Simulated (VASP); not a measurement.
# YS (Pm-3m) in VASP: a series of runs

Runs on YS. Level: PBE. Tasks: single point.

Program: VASP 6.6.1. These are calculated values, not measurements. Logs are shortened: lines on timing, memory, paths and dates and some standing lists are left out, and cuts for length are marked.

## 1. The cell of the first run

Symmetry: Pm-3m, No. 221, cubic system. Conventional cell: a = 3.345 Å, b = 3.345 Å, c = 3.345 Å, α = 90.00°, β = 90.00°, γ = 90.00°. Within 3.8 Å of Y (site symmetry m-3m) lie 8 S at 2.90 Å and 6 Y at 3.35 Å. S (site symmetry m-3m) has 8 Y at 2.90 Å and 6 S at 3.35 Å within 3.8 Å.

## 2. Single point, PBE (18.72 Å³/atom)

Input file INCAR:

```
SYSTEM = YS
PREC = Accurate
ENCUT = 500
EDIFF = 1E-6
ISMEAR = 0
SIGMA = 0.05
LREAL = .FALSE.
LASPH = .TRUE.
NELM = 120
ALGO = Normal
ISIF = 2
LWAVE = .FALSE.
LCHARG = .FALSE.
GGA = PE
NBANDS = 16
GGA_COMPAT = .FALSE.
```

Input file KPOINTS:

```
Automatic mesh
0
G
  10 10 10
  0 0 0
```

Input file POSCAR:

```
YS
1.0
    3.3452049711      0.0000000000      0.0000000000
    0.0000000000      3.3452049711      0.0000000000
    0.0000000000      0.0000000000      3.3452049711
Y S
1 1
Direct
    0.0000000000      0.0000000000      0.0000000000
    0.5000000000      0.5000000000      0.5000000000
```

Potentials or basis: VASP PAW PBE potentials, release 64 (Y_sv, S).

Started as:

```
cat potpaw_PBE.64/Y_sv/POTCAR potpaw_PBE.64/S/POTCAR > POTCAR
mpirun -np 1 vasp_std > vasp.out
```

OUTCAR:

```text
SYSTEM = YS
   PREC = Accurate
   ENCUT = 500
   EDIFF = 1E-6
   ISMEAR = 0
   LREAL = .FALSE.
   LASPH = .TRUE.
   NELM = 120
   ISIF = 2
   GGA = PE

 ion  position               nearest neighbor table
   1  0.000  0.000  0.000-   2 2.90   2 2.90   2 2.90   2 2.90   2 2.90   2 2.90   2 2.90   2 2.90

   2  0.500  0.500  0.500-   1 2.90   1 2.90   1 2.90   1 2.90   1 2.90   1 2.90   1 2.90   1 2.90

  LATTYP: Found a simple cubic cell.
 ALAT       =     3.3452049711

  Lattice vectors:

 A1 = (   3.3452049711,   0.0000000000,   0.0000000000)
 A2 = (   0.0000000000,   3.3452049711,   0.0000000000)
 A3 = (   0.0000000000,   0.0000000000,   3.3452049711)

Analysis of symmetry for initial positions (statically):
=====================================================================
 Subroutine PRICEL returns:
 Original cell was already a primitive cell.

 Routine SETGRP: Setting up the symmetry group for a
 simple cubic supercell.

 Subroutine GETGRP returns: Found 48 space group operations
 (whereof 48 operations were pure point group operations)
 out of a pool of 48 trial point group operations.

The static configuration has the point symmetry O_h .

Analysis of symmetry for dynamics (positions and initial velocities):
=====================================================================
 Subroutine PRICEL returns:
 Original cell was already a primitive cell.

 Routine SETGRP: Setting up the symmetry group for a
 simple cubic supercell.

 Subroutine GETGRP returns: Found 48 space group operations
 (whereof 48 operations were pure point group operations)
 out of a pool of 48 trial point group operations.

The dynamic configuration has the point symmetry O_h .

 Subroutine INISYM returns: Found 48 space group operations
 (whereof 48 operations are pure point group operations),
 and found     1 'primitive' translations

----------------------------------------------------------------------------------------

                                     Primitive cell

  volume of cell :      37.4342

  direct lattice vectors                    reciprocal lattice vectors
     3.345204971  0.000000000  0.000000000     0.298935344  0.000000000  0.000000000
     0.000000000  3.345204971  0.000000000     0.000000000  0.298935344  0.000000000
     0.000000000  0.000000000  3.345204971     0.000000000  0.000000000  0.298935344

  length of vectors
     3.345204971  3.345204971  3.345204971     0.298935344  0.298935344  0.298935344

  position of ions in fractional coordinates (direct lattice)
     0.000000000  0.000000000  0.000000000
     0.500000000  0.500000000  0.500000000

  ion indices of the primitive-cell ions
   primitive index   ion index
                 1           1
                 2           2

----------------------------------------------------------------------------------------

 KPOINTS: Automatic mesh

Automatic generation of k-mesh.
 Grid dimensions read from file:
 generate k-points for:   10   10   10

 Generating k-lattice:

  Cartesian coordinates                     Fractional coordinates (reciprocal lattice)
     0.029893534  0.000000000  0.000000000     0.100000000  0.000000000  0.000000000
     0.000000000  0.029893534  0.000000000     0.000000000  0.100000000  0.000000000
     0.000000000  0.000000000  0.029893534     0.000000000  0.000000000  0.100000000

  Length of vectors
     0.029893534  0.029893534  0.029893534

  Shift w.r.t. Gamma in fractional coordinates (k-lattice)
     0.000000000  0.000000000  0.000000000

 Subroutine IBZKPT returns following result:
 ===========================================

 Found     56 irreducible k-points:

 Following reciprocal coordinates:
            Coordinates               Weight
  0.000000  0.000000  0.000000      1.000000
  0.100000  0.000000  0.000000      6.000000
  0.200000  0.000000  0.000000      6.000000
  0.300000  0.000000  0.000000      6.000000
  0.400000  0.000000  0.000000      6.000000
  0.500000  0.000000  0.000000      3.000000
[... 16 lines left out ...]
  0.200000  0.100000  0.100000     24.000000
  0.300000  0.100000  0.100000     24.000000
 [... further k-points ...]
   k-points           NKPTS =     56   k-points in BZ     NKDIM =     56   number of bands    NBANDS=     16
   number of dos      NEDOS =    301   number of ions     NIONS =      2
   total plane-waves  NPLWV =  13824
   dimension x,y,z NGX =    24 NGY =   24 NGZ =   24
   dimension x,y,z NGXF=    48 NGYF=   48 NGZF=   48
   ions per type =               1   1
   NGX,Y,Z   is equivalent  to a cutoff of  11.93, 11.93, 11.93 a.u.
   NGXF,Y,Z  is equivalent  to a cutoff of  23.85, 23.85, 23.85 a.u.
 SYSTEM =  YS
   PREC   = accura    normal or accurate (medium, high low for compatibility)
   ISTART =      0    job   : 0-new  1-cont  2-samecut
   ICHARG =      2    charge: 1-file 2-atom 10-const
   ISPIN  =      1    spin polarized calculation?
   LNONCOLLINEAR =      F non collinear calculations
   LSORBIT =      F    spin-orbit coupling
   LASPH  =      T    aspherical Exc in radial PAW
   ENCUT  =  500.0 eV  36.75 Ry    6.06 a.u.   6.10  6.10  6.10*2*pi/ulx,y,z
   NELM   =    120;   NELMIN=  2; NELMDL= -5     # of ELM steps
   EDIFF  = 0.1E-05   stopping-criterion for ELM
   LREAL  =      F    real-space projection
[... 7 lines left out ...]
   TEBEG  =    0.0;   TEEND  =   0.0 temperature during run
   PSTRESS=    0.0 pullay stress
   NELECT =      17.0000    total number of electrons
   NUPDOWN=      -1.0000    fix difference up-down
   EMIN   =  10.00;   EMAX   =-10.00  energy-range for DOS
   EFERMI =   0.00;   METHOD = LEGACY
   ISMEAR =     0;   SIGMA  =   0.05  broadening in eV -4-tet -1-fermi 0-gaus
   EFERMI_NEDOS =   21; number of points for ismear=-14 and -15
   IALGO  =     38    algorithm
   IMIX   =      4    mixing-type and parameters
     AMIX     =   0.40;   BMIX     =  1.00
     AMIX_MAG =   1.60;   BMIX_MAG =  1.00
  volume/ion in A,a.u.               =      18.72       126.31
  Fermi-wavevector in a.u.,A,eV,Ry     =   1.258351  2.377938 21.544102  1.583447
  Thomas-Fermi vector in A             =   2.391965
   LORBIT       =      0    0 simple, 1 ext, 2 COOP (PROOUT), +10 PAW based schemes
   GGA     = PE    functional components
   LHFCALC =     F    Hartree Fock is set to
   AEXX    =    0.0000 exact exchange contribution
   IVDW    =     0    specifies the selected vdW correction
   LEPSILON=     F    determine dielectric tensor
   LRPA    =     F    only Hartree local field effects (RPA)
 non-spin polarized calculation
 Gauss-broadening in eV      SIGMA  =   0.05
  energy-cutoff  :      500.00
  volume of cell :       37.43
 maximum number of plane-waves:       968
   NGX = 13   NGY = 13   NGZ = 13

 number of electron      17.0000004 magnetization

 Free energy of the ion-electron system (eV)
  ---------------------------------------------------
  ext. energy  EPLUGINS =         0.00000000
  ---------------------------------------------------
  free energy    TOTEN  =       -13.82131412 eV

  energy without entropy =      -13.81875564  energy(sigma->0) =      -13.82003488

 E-fermi :   7.3336     XC(G=0): -11.0780

 val. band max:        7.3147248035   @ k =   0.3000   0.3000   0.0000
 cond. band min:       7.3355062934   @ k =   0.2000   0.2000   0.1000
 fundamental gap:      0.0207814900
 Fermi energy:         7.3336257107

 k-point     1 :       0.0000    0.0000    0.0000
  band No.  band energies     occupation
      1     -35.6044      2.00000
      2     -15.3942      2.00000
      3     -15.3942      2.00000
      4     -15.3942      2.00000
      5      -7.6301      2.00000
      6       4.8257      2.00000
[... 8 lines left out ...]
     15      16.8381      0.00000
     16      16.8381      0.00000

 k-point     2 :       0.1000    0.0000    0.0000
  band No.  band energies     occupation
      1     -35.5990      2.00000
      2     -15.4708      2.00000
      3     -15.3875      2.00000
      4     -15.3875      2.00000
      5      -7.5135      2.00000
      6       3.9026      2.00000
[... 8 lines left out ...]
     15      16.1061      0.00000
     16      17.0941      0.00000

 k-point     3 :       0.2000    0.0000    0.0000
  band No.  band energies     occupation
      1     -35.5848      2.00000
      2     -15.6644      2.00000
      3     -15.3700      2.00000
      4     -15.3700      2.00000
      5      -7.1985      2.00000
      6       2.5684      2.00000
[... 8 lines left out ...]
     15      14.6908      0.00000
     16      17.8325      0.00000

 k-point     4 :       0.3000    0.0000    0.0000
  band No.  band energies     occupation
      1     -35.5673      2.00000
      2     -15.8911      2.00000
      3     -15.3482      2.00000
      4     -15.3482      2.00000
      5      -6.7786      2.00000
      6       1.3449      2.00000
[... 8 lines left out ...]
     15      13.3107      0.00000
     16      17.2054      0.00000

 k-point     5 :       0.4000    0.0000    0.0000
  band No.  band energies     occupation
      1     -35.5530      2.00000
      2     -16.0658      2.00000
      3     -15.3304      2.00000
      4     -15.3304      2.00000
      5      -6.3985      2.00000
      6       0.4631      2.00000
[... 8 lines left out ...]
     15      12.7703      0.00000
     16      15.9514      0.00000

 k-point     6 :       0.5000    0.0000    0.0000
  band No.  band energies     occupation
      1     -35.5475      2.00000
      2     -16.1307      2.00000
      3     -15.3236      2.00000
      4     -15.3236      2.00000
      5      -6.2390      2.00000
      6       0.1337      2.00000
[... 8 lines left out ...]
     15      12.7457      0.00000
     16      15.4064      0.00000

 k-point     7 :       0.1000    0.1000    0.0000
  band No.  band energies     occupation
      1     -35.5936      2.00000
      2     -15.4765      2.00000
      3     -15.4490      2.00000
      4     -15.3809      2.00000
      5      -7.4059      2.00000
      6       3.8044      2.00000
[... 8 lines left out ...]
     15      16.0566      0.00000
     16      16.8284      0.00000

 k-point     8 :       0.2000    0.1000    0.0000
  band No.  band energies     occupation
      1     -35.5796      2.00000
      2     -15.6553      2.00000
      3     -15.4395      2.00000
      4     -15.3636      2.00000
      5      -7.1157      2.00000
      6       2.5975      2.00000
[... 8 lines left out ...]
     15      15.0021      0.00000
     16      17.4719      0.00000

 k-point     9 :       0.3000    0.1000    0.0000
  band No.  band energies     occupation
      1     -35.5621      2.00000
      2     -15.8776      2.00000
      3     -15.4147      2.00000
      4     -15.3421      2.00000
      5      -6.7320      2.00000
      6       1.4321      2.00000
[... 8 lines left out ...]
     15      13.7915      0.00000
     16      16.6143      0.00000
[... 172 lines left out ...]
 k-point    19 :       0.4000    0.4000    0.0000
  band No.  band energies     occupation
      1     -35.5044      2.00000
      2     -15.9166      2.00000
      3     -15.8933      2.00000
      4     -15.2752      2.00000
      5      -6.3352      2.00000
      6       1.8587      2.00000
[... 8 lines left out ...]
     15      16.9690      0.00000
     16      18.2383      0.00000

 k-point    20 :       0.5000    0.4000    0.0000
  band No.  band energies     occupation
      1     -35.4992      2.00000
      2     -15.9619      2.00000
      3     -15.8874      2.00000
      4     -15.2693      2.00000
      5      -6.3322      2.00000
      6       1.9095      2.00000
[... 8 lines left out ...]
     15      16.5472      0.00000
     16      17.9413      0.00000

 k-point    21 :       0.5000    0.5000    0.0000
  band No.  band energies     occupation
      1     -35.4941      2.00000
      2     -15.9435      2.00000
      3     -15.9435      2.00000
      4     -15.2635      2.00000
      5      -6.3450      2.00000
      6       2.1797      2.00000
[... 8 lines left out ...]
     15      17.1196      0.00000
     16      17.1196      0.00000

 k-point    22 :       0.1000    0.1000    0.1000
  band No.  band energies     occupation
      1     -35.5883      2.00000
      2     -15.4809      2.00000
      3     -15.4419      2.00000
      4     -15.4419      2.00000
      5      -7.3062      2.00000
      6       3.7910      2.00000
[... 8 lines left out ...]
     15      16.3623      0.00000
     16      16.3623      0.00000

 k-point    23 :       0.2000    0.1000    0.1000
  band No.  band energies     occupation
      1     -35.5743      2.00000
      2     -15.6464      2.00000
      3     -15.4412      2.00000
      4     -15.4233      2.00000
      5      -7.0384      2.00000
      6       2.6528      2.00000
[... 8 lines left out ...]
     15      15.3032      0.00000
     16      17.1947      0.00000

 k-point    24 :       0.3000    0.1000    0.1000
  band No.  band energies     occupation
      1     -35.5570      2.00000
      2     -15.8645      2.00000
      3     -15.4155      2.00000
      4     -15.4002      2.00000
      5      -6.6864      2.00000
      6       1.5263      2.00000
[... 8 lines left out ...]
     15      14.1921      0.00000
     16      16.6904      0.00000

 [... further k-points ...]

------------------------ aborting loop because EDIFF is reached ----------------------------------------

  FORCE on cell =-STRESS in cart. coord.  units (eV):
  Direction    XX          YY          ZZ          XY          YZ          ZX
  --------------------------------------------------------------------------------------
  -------------------------------------------------------------------------------------
  Total        1.2901105      1.2901105      1.2901105      0.0000000      0.0000000      0.0000000
  in kB       55.2165545     55.2165545     55.2165545      0.0000000      0.0000000      0.0000000
  external PRESSURE =      55.2165545 kB  Pullay stress =       0.0000000 kB

 VOLUME and BASIS-vectors are now :
 -----------------------------------------------------------------------------
  energy-cutoff  :      500.00
  volume of cell :       37.43
      direct lattice vectors                 reciprocal lattice vectors
     3.345204971  0.000000000  0.000000000     0.298935344  0.000000000  0.000000000
     0.000000000  3.345204971  0.000000000     0.000000000  0.298935344  0.000000000
     0.000000000  0.000000000  3.345204971     0.000000000  0.000000000  0.298935344

 POSITION                                       TOTAL-FORCE (eV/Angst)
 -----------------------------------------------------------------------------------
      0.00000      0.00000      0.00000         0.000000      0.000000      0.000000
      1.67260      1.67260      1.67260         0.000000      0.000000      0.000000
 -----------------------------------------------------------------------------------
    total drift:                               -0.000000      0.000000     -0.000000

  FREE ENERGIE OF THE ION-ELECTRON SYSTEM (eV)
  ---------------------------------------------------
  free  energy   TOTEN  =       -13.8213141175 eV

  energy  without entropy=      -13.8187556384  energy(sigma->0) =      -13.82003488
```

It took 24 s on 1 thread of Intel Xeon 8481C, shared host; peak memory 0.17 GiB.

What came out:

| Property | Result |
| --- | --- |
| Free energy | -13.8213 eV |
| Pressure | 5.5 GPa |
| Band gap on the k mesh | zero (an odd number of electrons rules out a gap without spin polarisation) |

Caveat: the cell stands under pressure; an odd number of electrons without spin polarisation forces a metal; a magnetic or distorted state may lie lower.

[end of part 1 of 2]

The gap in the log of VASP goes by the Fermi energy; the results here count the filled bands.